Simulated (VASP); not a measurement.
# TeAs (Pm-3m) in VASP: further runs, part 5 of 5

VASP 6.6.1.

### Step 7. Relaxation of cell and atoms, r2SCAN, target pressure 30 GPa, at which the enthalpy is minimised

This run uses another cell than the first one, of 24.31 Å³/atom, 1.150 times its volume.

File POSCAR:

```
TeAs
1.0
    3.6500000000      0.0000000000      0.0000000000
    0.0000000000      3.6500000000      0.0000000000
    0.0000000000      0.0000000000      3.6500000000
Te As
1 1
Direct
    0.0000000000      0.0000000000      0.0000000000
    0.5000000000      0.5000000000      0.5000000000
```

File INCAR.step1:

```
SYSTEM = TeAs
PREC     = Accurate       ! precision mode
ENCUT    = 600            ! plane-wave cutoff, eV
ISMEAR   = 1              ! smearing method
SIGMA    = 0.05           ! smearing width, eV
LREAL    = .FALSE.        ! projectors in reciprocal space
LASPH    = .TRUE.         ! aspherical terms in the spheres
NELM     = 60             ! most SCF steps
GGA      = PE             ! functional
ALGO     = Normal         ! electronic algorithm
EDIFF    = 1E-4           ! SCF threshold, eV
LWAVE    = .TRUE.         ! write WAVECAR
LCHARG   = .FALSE.        ! write CHGCAR
```

File INCAR.step2:

```
SYSTEM = TeAs
PREC     = Accurate       ! precision mode
ENCUT    = 600            ! plane-wave cutoff, eV
EDIFF    = 1E-6           ! SCF threshold, eV
ISMEAR   = 1              ! smearing method
SIGMA    = 0.05           ! smearing width, eV
LREAL    = .FALSE.        ! projectors in reciprocal space
LASPH    = .TRUE.         ! aspherical terms in the spheres
NELM     = 60             ! most SCF steps
ALGO     = Normal         ! electronic algorithm
ISIF     = 3              ! what is computed and relaxed
LWAVE    = .FALSE.        ! write WAVECAR
LCHARG   = .FALSE.        ! write CHGCAR
METAGGA  = R2SCAN         ! meta-GGA
LMIXTAU  = .TRUE.       
IBRION   = 2              ! ionic algorithm
NSW      = 80             ! ionic steps
EDIFFG   = -0.03          ! ionic threshold
PSTRESS  = 300.0        
ISTART   = 1
```

File KPOINTS:

```
Automatic mesh
0
G
  6 6 6
  0 0 0
```

Potentials or basis: VASP PAW PBE potentials, release 64 (Te, As).

Command:

```bash
> cat potpaw_PBE.64/Te/POTCAR potpaw_PBE.64/As/POTCAR > POTCAR
> cp INCAR.step1 INCAR
> mpirun -np 1 vasp_std > vasp.out
> cp INCAR.step2 INCAR
> mpirun -np 1 vasp_std > vasp.out
```

OUTCAR:

```text
SYSTEM = TeAs
   PREC = Accurate
   ENCUT = 600
   EDIFF = 1E-6
   ISMEAR = 1
   LREAL = .FALSE.
   LASPH = .TRUE.
   NELM = 60
   ISIF = 3
   METAGGA = R2SCAN
   IBRION = 2
   NSW = 80
   EDIFFG = -0.03
   PSTRESS = 300.0
   ISTART = 1

 ion  position               nearest neighbor table
   1  0.000  0.000  0.000-   2 3.16   2 3.16   2 3.16   2 3.16   2 3.16   2 3.16   2 3.16   2 3.16

   2  0.500  0.500  0.500-   1 3.16   1 3.16   1 3.16   1 3.16   1 3.16   1 3.16   1 3.16   1 3.16

  LATTYP: Found a simple cubic cell.
 ALAT       =     3.6500000000

  Lattice vectors:

 A1 = (   3.6500000000,   0.0000000000,   0.0000000000)
 A2 = (   0.0000000000,   3.6500000000,   0.0000000000)
 A3 = (   0.0000000000,   0.0000000000,   3.6500000000)

Analysis of symmetry for initial positions (statically):
=====================================================================
 Subroutine PRICEL returns:
 Original cell was already a primitive cell.

 Routine SETGRP: Setting up the symmetry group for a
 simple cubic supercell.

 Subroutine GETGRP returns: Found 48 space group operations
[... 9 lines left out ...]

 Routine SETGRP: Setting up the symmetry group for a
 simple cubic supercell.

 Subroutine GETGRP returns: Found 48 space group operations
[... 11 lines left out ...]
                                     Primitive cell

  volume of cell :      48.6271

  direct lattice vectors                    reciprocal lattice vectors
     3.650000000  0.000000000  0.000000000     0.273972603  0.000000000  0.000000000
     0.000000000  3.650000000  0.000000000     0.000000000  0.273972603  0.000000000
     0.000000000  0.000000000  3.650000000     0.000000000  0.000000000  0.273972603

  length of vectors
     3.650000000  3.650000000  3.650000000     0.273972603  0.273972603  0.273972603

  position of ions in fractional coordinates (direct lattice)
     0.000000000  0.000000000  0.000000000
     0.500000000  0.500000000  0.500000000

  ion indices of the primitive-cell ions
   primitive index   ion index
                 1           1
                 2           2

----------------------------------------------------------------------------------------

 KPOINTS: Automatic mesh

Automatic generation of k-mesh.
 Grid dimensions read from file:
 generate k-points for:    6    6    6

 Generating k-lattice:

  Cartesian coordinates                     Fractional coordinates (reciprocal lattice)
     0.045662100  0.000000000  0.000000000     0.166666667  0.000000000  0.000000000
     0.000000000  0.045662100  0.000000000     0.000000000  0.166666667  0.000000000
     0.000000000  0.000000000  0.045662100     0.000000000  0.000000000  0.166666667

  Length of vectors
     0.045662100  0.045662100  0.045662100

  Shift w.r.t. Gamma in fractional coordinates (k-lattice)
     0.000000000  0.000000000  0.000000000

 Subroutine IBZKPT returns following result:
 ===========================================

 Found     20 irreducible k-points:

 Following reciprocal coordinates:
            Coordinates               Weight
  0.000000  0.000000  0.000000      1.000000
  0.166667  0.000000  0.000000      6.000000
  0.333333  0.000000  0.000000      6.000000
  0.500000  0.000000  0.000000      3.000000
  0.166667  0.166667  0.000000     12.000000
  0.333333  0.166667  0.000000     24.000000
[... 12 lines left out ...]
  0.500000  0.500000  0.333333      6.000000
  0.500000  0.500000  0.500000      1.000000
   k-points           NKPTS =     20   k-points in BZ     NKDIM =     20   number of bands    NBANDS=      9
   number of dos      NEDOS =    301   number of ions     NIONS =      2
   total plane-waves  NPLWV =  27000
   dimension x,y,z NGX =    30 NGY =   30 NGZ =   30
   dimension x,y,z NGXF=    60 NGYF=   60 NGZF=   60
   ions per type =               1   1
   NGX,Y,Z   is equivalent  to a cutoff of  13.66, 13.66, 13.66 a.u.
   NGXF,Y,Z  is equivalent  to a cutoff of  27.33, 27.33, 27.33 a.u.
 SYSTEM =  TeAs
   PREC   = accura    normal or accurate (medium, high low for compatibility)
   ISTART =      1    job   : 0-new  1-cont  2-samecut
   ICHARG =      0    charge: 1-file 2-atom 10-const
   ISPIN  =      1    spin polarized calculation?
   LNONCOLLINEAR =      F non collinear calculations
   LSORBIT =      F    spin-orbit coupling
   LASPH  =      T    aspherical Exc in radial PAW
   ENCUT  =  600.0 eV  44.10 Ry    6.64 a.u.   7.29  7.29  7.29*2*pi/ulx,y,z
   NELM   =     60;   NELMIN=  2; NELMDL=  0     # of ELM steps
   EDIFF  = 0.1E-05   stopping-criterion for ELM
   LREAL  =      F    real-space projection
   EDIFFG = -.3E-01   stopping-criterion for IOM
   NSW    =     80    number of steps for IOM
   IBRION =      2    ionic relax: 0-MD 1-quasi-New 2-CG
   NFREE  =      1    steps in history (QN), initial steepest desc. (CG)
   ISIF   =      3    stress and relaxation
   ISYM   =      2    0-nonsym 1-usesym 2-fastsym
   POTIM  = 0.5000    time-step for ionic-motion
   TEBEG  =    0.0;   TEEND  =   0.0 temperature during run
   PSTRESS=  300.0 pullay stress
   NELECT =      11.0000    total number of electrons
   NUPDOWN=      -1.0000    fix difference up-down
   EMIN   =  10.00;   EMAX   =-10.00  energy-range for DOS
   EFERMI =   0.00;   METHOD = LEGACY
   ISMEAR =     1;   SIGMA  =   0.05  broadening in eV -4-tet -1-fermi 0-gaus
   EFERMI_NEDOS =   21; number of points for ismear=-14 and -15
   IALGO  =     38    algorithm
   IMIX   =      4    mixing-type and parameters
     AMIX     =   0.40;   BMIX     =  1.00
     AMIX_MAG =   1.60;   BMIX_MAG =  1.00
  volume/ion in A,a.u.               =      24.31       164.08
  Fermi-wavevector in a.u.,A,eV,Ry     =   0.997500  1.885001 13.537879  0.995006
  Thomas-Fermi vector in A             =   2.129660
   LORBIT       =      0    0 simple, 1 ext, 2 COOP (PROOUT), +10 PAW based schemes
   METAGGA = R2SCAN    functional components
   LHFCALC =     F    Hartree Fock is set to
   AEXX    =    0.0000 exact exchange contribution
   IVDW    =     0    specifies the selected vdW correction
   LEPSILON=     F    determine dielectric tensor
   LRPA    =     F    only Hartree local field effects (RPA)
 conjugate gradient relaxation of ions
 non-spin polarized calculation
 Methfessel and Paxton  Order N= 1 SIGMA  =   0.05
  energy-cutoff  :      600.00
  volume of cell :       48.63
 maximum number of plane-waves:      1647
 NGX is ok and might be reduce to    30
   NGX = 15   NGY = 15   NGZ = 15

--------------------------------------- Ionic step        1  -------------------------------------------

 number of electron      11.0000001 magnetization

 Free energy of the ion-electron system (eV)
  ---------------------------------------------------
  ext. energy  EPLUGINS =         0.00000000
  ---------------------------------------------------
  free energy    TOTEN  =       -38.98727195 eV

  energy without entropy =      -38.98717210  energy(sigma->0) =      -38.98723866

 E-fermi :   6.9814     XC(G=0): -10.7584

 val. band max:        6.9610630980   @ k =   0.5000   0.0000   0.0000
 cond. band min:       7.1265195163   @ k =   0.5000   0.1667   0.0000
 fundamental gap:      0.1654564183
 Fermi energy:         6.9814036003

 k-point     1 :       0.0000    0.0000    0.0000
  band No.  band energies     occupation
      1      -7.8860      2.00000
      2      -1.1635      2.00000
      3       4.1241      2.00000
      4       4.1241      2.00000
      5       4.1241      2.00000
      6      10.7307      0.00000
      7      10.7307      0.00000
      8      11.1627      0.00000
      9      11.1627      0.00000

 k-point     2 :       0.1667    0.0000    0.0000
  band No.  band energies     occupation
      1      -7.5866      2.00000
      2      -1.8489      2.00000
      3       3.9850      2.00000
      4       4.4378      2.00000
      5       4.4378      2.00000
      6       9.9351      0.00000
      7      10.3823      0.00000
      8      10.3823      0.00000
      9      11.0305      0.00000
[... 357 lines left out ...]
  FREE ENERGIE OF THE ION-ELECTRON SYSTEM (eV)
  ---------------------------------------------------
  free  energy   TOTEN  =       -38.3297228774 eV

  energy  without entropy=      -38.3303140005  energy(sigma->0) =      -38.32991992

  enthalpy is  TOTEN    =       -31.3410623838 eV   P V=        6.9886604936

--------------------------------------- Ionic step        5  -------------------------------------------

 number of electron      10.9999999 magnetization

 Free energy of the ion-electron system (eV)
  ---------------------------------------------------
  ext. energy  EPLUGINS =         0.00000000
  ---------------------------------------------------
  free energy    TOTEN  =       -38.18228271 eV

  energy without entropy =      -38.18338391  energy(sigma->0) =      -38.18264978

 E-fermi :  11.2442     XC(G=0): -12.1882

 val. band max:       11.2222453753   @ k =   0.5000   0.1667   0.0000
 cond. band min:      11.2513143063   @ k =   0.5000   0.0000   0.0000
 fundamental gap:      0.0290689310
 Fermi energy:        11.2442105830

 k-point     1 :       0.0000    0.0000    0.0000
  band No.  band energies     occupation
      1      -6.6351      2.00000
      2       4.3451      2.00000
      3       7.2633      2.00000
      4       7.2633      2.00000
      5       7.2633      2.00000
      6      13.7040      0.00000
      7      13.7040      0.00000
      8      17.6317      0.00000
      9      17.6317      0.00000

 k-point     2 :       0.1667    0.0000    0.0000
  band No.  band energies     occupation
      1      -6.2368      2.00000
      2       2.5511      2.00000
      3       7.6849      2.00000
      4       7.6849      2.00000
      5       7.7154      2.00000
      6      14.0522      0.00000
      7      15.8182      0.00000
      8      16.2169      0.00000
      9      16.2169      0.00000
[... 236 lines left out ...]
 POSITION                                       TOTAL-FORCE (eV/Angst)
 -----------------------------------------------------------------------------------
      0.00000      0.00000      0.00000         0.000000      0.000000      0.000000
      1.65828      1.65828      1.65828        -0.000000     -0.000000      0.000000
 -----------------------------------------------------------------------------------
    total drift:                               -0.000000      0.000000      0.000000

  FREE ENERGIE OF THE ION-ELECTRON SYSTEM (eV)
  ---------------------------------------------------
  free  energy   TOTEN  =       -38.1822827144 eV

  energy  without entropy=      -38.1833839067  energy(sigma->0) =      -38.18264978

  enthalpy is  TOTEN    =       -31.3514057428 eV   P V=        6.8308769716

 reached required accuracy - stopping structural energy minimisation
```

It took 2 min on 1 thread of Intel Xeon Platinum 8559C (Emerald Rapids), shared host; peak memory 0.19 GiB.

What came out:

| Property | Result |
| --- | --- |
| Free energy | -38.1823 eV |
| Relaxed volume | 18.24 Å³/atom |
| Relaxed cell | a = 3.317 Å, b = 3.317 Å, c = 3.317 Å, α = 90.00°, β = 90.00°, γ = 90.00° |
| Space group after relaxing (to 0.05 Å) | Pm-3m (No. 221) |
| Energy change on relaxing (the enthalpy is what falls) | +402.5 meV/atom |
| Ionic steps | 5 |
| Pressure after relaxing | 30.0 GPa |
| Band gap on the k mesh | none (metal or under the smearing width) |

Step by step:
| step | energy change (eV) | largest force (eV/Å) | pressure (GPa) | volume (Å³) |
| --- | --- | --- | --- | --- |
| 1 | 0.0000 | 0.0000 | -1.73 | 48.63 |
| 2 | 11.2292 | 0.0000 | 285.98 | 22.00 |
| 3 | 0.5033 | 0.0000 | 21.65 | 38.36 |
| 4 | 0.6575 | 0.0000 | 26.06 | 37.32 |
| 5 | 0.8050 | 0.0000 | 29.97 | 36.48 |

Final structure:
```
CELL_PARAMETERS angstrom
3.31657 0.00000 0.00000
0.00000 3.31657 0.00000
0.00000 0.00000 3.31657
ATOMIC_POSITIONS crystal
Te 0.00000 0.00000 0.00000
As 0.50000 0.50000 0.50000
```

Levels at points of the mesh, in eV from the Fermi level:
| k point | band 1 | band 2 | band 3 | band 4 | band 5 | band 6 | band 7 | band 8 | band 9 |
| --- | --- | --- | --- | --- | --- | --- | --- | --- | --- |
| (0.00, 0.00, 0.00) | -17.88 | -6.90 | -3.98 | -3.98 | -3.98 | 2.46 | 2.46 | 6.39 | 6.39 |
| (0.50, 0.00, 0.00) | -14.57 | -14.07 | -1.09 | -0.39 | -0.39 | -0.26 | -0.26 | 0.01 | 5.60 |
| (0.50, 0.50, 0.00) | -12.23 | -11.70 | -8.85 | -8.85 | 0.93 | 1.29 | 3.98 | 3.98 | 7.50 |
| (0.50, 0.50, 0.50) | -10.39 | -10.28 | -5.42 | -5.42 | -5.42 | -4.69 | -4.69 | -4.69 | 17.89 |

Caveat: the cell is relaxed towards a set pressure, so the enthalpy falls and the energy may rise; the volume moved by over 15 % at a fixed basis, so the end points are rough; the PAW data sets were made with another functional, which shifts forces and pressure a little.

### Step 8. Summary

| task | cell | cutoff (eV) | target pressure | gap on the mesh (eV) | pressure (GPa) |
| --- | --- | --- | --- | --- | --- |
| single point | Pm-3m, 21.14 Å³/atom | 520 | - | none | 9.9 |
| single point | Pm-3m, 23.76 Å³/atom | 520 | - | none | -0.1 |
| relaxation of cell and atoms | relaxed | 600 | - | none | 0.0 |
| relaxation of cell and atoms | relaxed to 10 GPa | 600 | 10 GPa | none | 10.0 |
| relaxation of cell and atoms | relaxed to 20 GPa | 600 | 20 GPa | none | 20.0 |
| relaxation of cell and atoms | relaxed to 30 GPa | 600 | 30 GPa | none | 30.0 |

Alike in all rows: level r2SCAN; potentials or basis VASP PAW PBE potentials, release 64 (Te, As); no spin polarisation; k mesh 6 × 6 × 6; smearing methfessel-paxton 0.05 eV.

Caveats: the PAW data sets were made with another functional, which shifts forces and pressure a little; the cell is relaxed towards a set pressure, so the enthalpy falls and the energy may rise (some runs); the volume moved by over 15 % at a fixed basis, so the end points are rough (some runs).

Total energies depend on the potentials used, so only differences within one code and one set of settings carry meaning.
